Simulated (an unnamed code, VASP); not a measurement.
# Te2Pt: VASP beside the unnamed code, part 2 of 2

One calculation is typed for both programs; each brings its own data sets. How far apart do they land? The cell is taken from a series of runs on this material, whose earlier steps may have relaxed, scaled, displaced or heated it; both programs get it as it stands.

VASP 6.6.1 and the unnamed code.

So far: The structure; VASP: zone-centre phonons, PBE.

### Step 3. The unnamed code: zone-centre phonons, PBE

Level of this step: the unnamed code beside VASP: Kohn-Sham DFT, plane waves, PBE (unnamed code).

The unnamed code runs on its PAW soft_1 files.

The same cell, functional, mesh and smearing now go to the unnamed code, which takes its cutoff from its data sets.

File input.yaml:

```yaml
crystal:
  lattice:
    - [3.8645415981, 0.0, 0.0]
    - [-1.9322707991, 3.3805971697, 0.0]
    - [0.0, 0.0, 31.0]
  atoms:
    - { symbol: Pt, position: [0.3345965663, 0.6691931325, 0.3225806452] }
    - { symbol: Te, position: [0.6660350502, 0.3320701004, 0.3727580797] }
    - { symbol: Te, position: [0.6660350502, 0.3320701004, 0.2724032106] }
  periodic: [true, true, false]
kpoints:
  mp_grid: { grid: [12, 12, 1] }
hamiltonian:
  xc: pbe
  pseudopotentials: { kind: paw, paw: { folder: soft_1 } }
scf:
  occupations: { method: methfessel_paxton, width: 0.2 }
output:
  eigenvalues: true
phonons:
  method: dfpt
```

Started as:

```
$ dft run input.yaml --threads 4 --pin off --max-ram 16384MiB --backend cpu --events-out ev --progress --plain --runs-dir out
```

Numbers of over 12 decimals in the logs are rounded to 6 here.

The program printed:

```text
Warning: crystal.symmetry: narrowed to the stabiliser of the run's FFT grids — unitary ops 4 → 2. A phonons.method: dfpt run fills in the rows of the dynamical matrix that it does not solve by its symmetry operations, which is exact only for operations that map its FFT grids onto themselves: filled in by any other, the frequencies could depend on the order in which like atoms are typed, or, by more than the grids' own error, on where the crystal sits among the grids' points. Excluded: 2 operations. The run can therefore solve more perturbations, solve them on more k-points, or both, and cost more. [rest of the remark cut]
Engine: dft, aarch64-unknown-linux-gnu
Pseudopotentials: kind: paw
Pseudopotential: Pt, paw, valence charge 18, recommended cutoff 420 eV (normal), soft_1/Pt.paw
Pseudopotential: Te, paw, valence charge 16, recommended cutoff 420 eV (normal), soft_1/Te.paw
Functional definition: PBE
  parameter kappa = 0.804
  parameter beta = 0.066725
  exchange = pbe_x(kappa = kappa, mu = beta*pi^2/3)
  correlation = pbe_c(beta = beta)
Crystal: 3 atoms, lattice volume = 404.998 Å³
Basis set: ecut = 420 eV, 7971 PW (Γ), exchange–correlation on 54×54×432 points (8 copies of the dense FFT grid, shifted against one another)
Bands: 30, of which v1, the nominal top of the filled ones, is band 25 counted from 1 (24 counted from 0)
Symmetry: 4 space group operations
k-points: 43 of 144 (irreducible under 2 space group operations, time reversal used)
Non-local potential: Pt, projectors of the file, l = 0: 3, l = 1: 2, l = 2: 2, l = 3: 1
Non-local potential: Te, projectors of the file, l = 0: 2, l = 1: 2, l = 2: 2, l = 3: 1
PAW form: soft (Blöchl's): semilocal exchange-correlation on the pseudo side does not see the compensation charge
PAW one-centre angular grid: Pt, 590 points (default); XC on 64 Gauss nodes
PAW one-centre angular grid: Te, 590 points (default); XC on 64 Gauss nodes
Initial density: superposition of atomic densities (neutral atoms: chi_scale 0, normalization atom)
Initial wavefunctions: pseudopotential atomic-orbital guess
Functional: x = pbe(κ = 0.804, μ = 0.219515), c = pbe(β = 0.066725)
iter 1 solved again at ethr=2.57e-3 eV; its pass at ethr=3.10e-3 eV (dr2=1.28e0 eV) is discarded
SCF iter   1: F=—  HF=-26485.302290 eV  |F-HF|=—  |Δ(HF+E_count)|=         —  Δρ=1.96e-2  dr2=1.30e0  ethr=2.57e-3  ⟨swp⟩=1.5  Hψ=10467  notcnv=0
preconditioner: auto → LDOS  [metal: Δε(μ)=0.051 eV  Ē_g=8.033 eV  σ=0.200 eV  W_gap=0.21  n_scr=48 (ndim 8)  ℏωp=8.7 eV  f_vac=0.764  D(μ)=2.51/eV (n_scr^D=10)  β→1.0]
SCF iter   2: F=—  HF=-26485.073949 eV  |F-HF|=—  |Δ(HF+E_count)|=   2.28e-1  S|Δr|=    0.00e0  Δρ=7.11e-3  dr2=2.33e-1  ethr=2.57e-3  ⟨swp⟩=4.0  Hψ=3319  notcnv=0
SCF iter   3: F=—  HF=-26485.013405 eV  |F-HF|=—  |Δ(HF+E_count)|=   6.05e-2  S|Δr|=    0.00e0  Δρ=2.77e-3  dr2=4.02e-2  ethr=4.66e-4  ⟨swp⟩=3.0  Hψ=3341  notcnv=0  defer=2
SCF iter   4: F=—  HF=-26485.004174 eV  |F-HF|=—  |Δ(HF+E_count)|=   9.23e-3  S|Δr|=    0.00e0  Δρ=7.99e-4  dr2=3.18e-3  ethr=8.04e-5  ⟨swp⟩=3.0  Hψ=2674  notcnv=0  defer=2
SCF iter   5: F=—  HF=-26485.003889 eV  |F-HF|=—  |Δ(HF+E_count)|=   2.85e-4  S|Δr|=    0.00e0  Δρ=2.03e-4  dr2=2.36e-4  ethr=6.36e-6  ⟨swp⟩=2.9  Hψ=2639  notcnv=0  defer=2
SCF iter   6: F=—  HF=-26485.004058 eV  |F-HF|=—  |Δ(HF+E_count)|=   1.69e-4  S|Δr|=    0.00e0  Δρ=4.35e-5  dr2=1.17e-5  ethr=4.72e-7  ⟨swp⟩=3.3  Hψ=2264  notcnv=0  defer=2
SCF iter   7: F=—  HF=-26485.004053 eV  |F-HF|=—  |Δ(HF+E_count)|=   5.09e-6  S|Δr|=    0.00e0  Δρ=9.40e-6  dr2=9.27e-7  ethr=2.35e-8  ⟨swp⟩=3.6  Hψ=2998  notcnv=0  defer=2
SCF iter   8: F=—  HF=-26485.004157 eV  |F-HF|=—  |Δ(HF+E_count)|=   1.04e-4  S|Δr|=    0.00e0  Δρ=4.06e-6  dr2=1.84e-7  ethr=1.85e-9  ⟨swp⟩=3.3  Hψ=2601  notcnv=0  defer=2
SCF iter   9: F=—  HF=-26485.004157 eV  |F-HF|=—  |Δ(HF+E_count)|=   1.21e-7  S|Δr|=    0.00e0  Δρ=1.26e-6  dr2=1.32e-8  ethr=3.68e-10  ⟨swp⟩=3.2  Hψ=2430  notcnv=0  defer=2
SCF iter  10: F=—  HF=-26485.004157 eV  |F-HF|=—  |Δ(HF+E_count)|=   1.70e-8  S|Δr|=    0.00e0  Δρ=4.01e-7  dr2=1.37e-9  ethr=2.65e-11  ⟨swp⟩=3.4  Hψ=2854  notcnv=0  defer=2
SCF iter  11: F=—  HF=-26485.004157 eV  |F-HF|=—  |Δ(HF+E_count)|=   2.24e-9  S|Δr|=    0.00e0  Δρ=1.56e-7  dr2=1.66e-10  ethr=2.74e-12  ⟨swp⟩=3.1  Hψ=2689  notcnv=0  defer=2
SCF iter  12: F=—  HF=-26485.004157 eV  |F-HF|=—  |Δ(HF+E_count)|=   1.52e-9  S|Δr|=    0.00e0  Δρ=5.54e-8  dr2=2.33e-11  ethr=1.00e-12  ⟨swp⟩=2.4  Hψ=1807  notcnv=0  defer=2
SCF iter  13: F=-26485.004157 eV  HF=-26485.004157 eV  |F-HF|=1.16e-10  |Δ(HF+E_count)|=  2.15e-10  S|Δr|=    0.00e0  Δρ=1.74e-8  dr2=1.82e-12  ethr=1.00e-12  ⟨swp⟩=15.6  Hψ=9492  notcnv=0
SCF 1 converged in 13 iterations: F = -26485.004157 eV  dr2 = 1.82e-12
  greatest PAW one-centre occupation: 1.000 electrons in one spin orbital (limit 2), on the Pt atom at site 0 (counted from 0), in its partial waves of l = 0
DFPT response loops at Γ: preconditioner auto → none (partly filled bands, converged f_vac=0.766); β = 0.50; Broyden in place of MSR1
SCF converged after 13 iterations
Stability not checked: this state was not tested for a lower state beside it, because cold or Methfessel-Paxton smearing, or corrected tetrahedra, fill the levels in a way that the test cannot read (fill_not_monotonic; see scf.lower_state_search)
Free energy (F): -26485.004157 eV
Harris-Foulkes:  -26485.004157 eV  (|F-HF|=1.16e-10)
Internal energy: -26485.000546 eV  (E = F + TS)
E sigma→0 (E₀):  -26485.003254 eV
Entropy (-TS):   -0.003611 eV (-1.204 meV/atom)
Fermi energy:    -4.081993 eV
Step filling:    the computed levels leave a gap of 0.0554 eV = 0.3 smearing widths at the electron count; against every level under it full and every level over it empty, smearing changes F+E_penalty+E_count by -0.037 meV and its σ→0 estimate by +0.866 meV
--- Per-component energies (eV) ---
  E_band       = -1586.054699
  E_kinetic    = 940.989232
  E_local      = -112722.911131  (includes V_loc(G=0)·N_el)
  E_nonlocal   = 333.893032
  E_hartree    = 55721.341786
  E_xc         = -476.721233
  E_vxc        = -474.358370  (∫ρ·V_xc dr)
  E_paw        = -18824.641778  (= ΣΔE_a)
  E_vpaw       = -1106.352144  (= ΣTr[D̂ρ^β])
  E_aug_tail   = 0.001268  (compensation charges beyond the density's cutoff)
  E_ewald      = 48543.048276
  E_smearing   = -0.003611  (= −TS)
  E_closure    = 0.000000  (closes the sum)
  Σ components = -26485.004157   (vs F -26485.004157, Δ=0.00e0)
--- Band table (eV; the first three rows and the last of 43) ---
  k-point 0: bands = [... 21 lower, -6.8059, -5.4031, -3.2494, -3.1751, -3.1683, -3.1525, -1.5089 (-1.5089°), -0.4590, ... 1 higher]
  k-point 1: bands = [... 21 lower, -6.8635, -5.3178, -3.7443, -3.5283, -3.3475, -3.1346, -1.0744 (-1.0745°), -0.3351, ... 1 higher]
  k-point 2: bands = [... 21 lower, -7.0449, -5.2414, -4.5432, -4.0878, -3.8293, -3.0498, -0.5577 (-0.5580°), -0.0725, ... 1 higher]
  k-point 42: bands = [... 21 lower, -7.5274, -6.7663, -6.6787, -5.3988, -3.9647, -2.8498, -0.9265, 0.6274, ... 1 higher]
  ° read free of the cell's end (the report's vacuum.weakly_bound_levels)
--- Phonons (Γ-DFPT): 9 representative perturbations + reference, on 43 of 144 k-points (Σ response iterations 42) ---
  ASR residual: 1.443e-4 → 0.000e0 eV/Å²; symmetrization residual: 5.873e-5 eV/Å²
  The last average, over the group as it would stand without the narrowing to the FFT grids, took up to 5.541e-6 eV/Å² of the zone centre's force constants
  ASR residual per site (eV/Å²): 1.44e-4 6.63e-5 7.65e-5
  Γ frequencies (cm⁻¹): 0.00 0.00 0.00 89.17 89.31 113.29 116.50 117.30 155.89
  non-analytic LO–TO correction: not included (Born effective charges unavailable; polar crystals: no LO–TO splitting at Γ)
```

The job ended after 3.1 min (4 threads of Arm Neoverse V1, shared host; peak memory 1.9 GiB).

### Step 4. Comparison

Known differences besides the potentials themselves: the unnamed code cuts the interaction across the vacuum, VASP repeats the sheet without a dipole correction; the data sets hold 50 valence electrons in the unnamed code (on its PAW soft_1 files) and 22 in VASP; the cutoff is 420 eV in the unnamed code and 500 eV in VASP. Total energies have different zeros and are not compared.

The two programs side by side:

```
                  quantity  unnamed  VASP  difference
optical mode 1 to 2 (cm⁻¹)    89.2   88.9     +0.26 %
     optical mode 3 (cm⁻¹)   113.3  112.7     +0.52 %
     optical mode 4 (cm⁻¹)   116.5  116.6     -0.12 %
     optical mode 5 (cm⁻¹)   117.3  117.5     -0.16 %
     optical mode 6 (cm⁻¹)   155.9  156.4     -0.31 %
```

Modes are paired by rising frequency, not by their patterns, so a pair may set unlike modes beside each other; they are those without the splitting of longitudinal modes. Where the cell holds vacuum, a pressure given here is an average over it and none of the material.

### Step 5. Results

* r.m.s. difference of the optical zone-centre modes, each program's sorted by frequency (zone-centre phonons, PBE): 0.36 cm⁻¹
* difference in optical mode 3 (zone-centre phonons, PBE): +0.5 %

In words: The r.m.s. difference of the optical zone-centre modes, each program's sorted by frequency is 0.36 cm⁻¹ (zone-centre phonons, PBE). The data sets hold unlike numbers of valence electrons (50 in the unnamed code and 22 in VASP), so part of the differences may come from the potentials. Among the rows given in per cent, the largest difference of the zone-centre phonons, PBE pair is in optical mode 3, +0.5 %. Such differences can come from data sets, numerical settings and the points named under the comparisons, not from the functional's error against experiment.

[Lines on the potential files, build, host, timing and source positions are cut from VASP's logs without a mark.]

[Logs are printed without paths, hosts, clocks, repeated set-up lines and the standing remarks that a program may print on its own settings, such as how far it seeks lower states.]

[Hosts, paths, dates, database ids (printed as entryN), source tags and the programs' standing remarks are cut or masked in the printed files.]

[VASP runs that did not converge can be left out without a line of their own.]
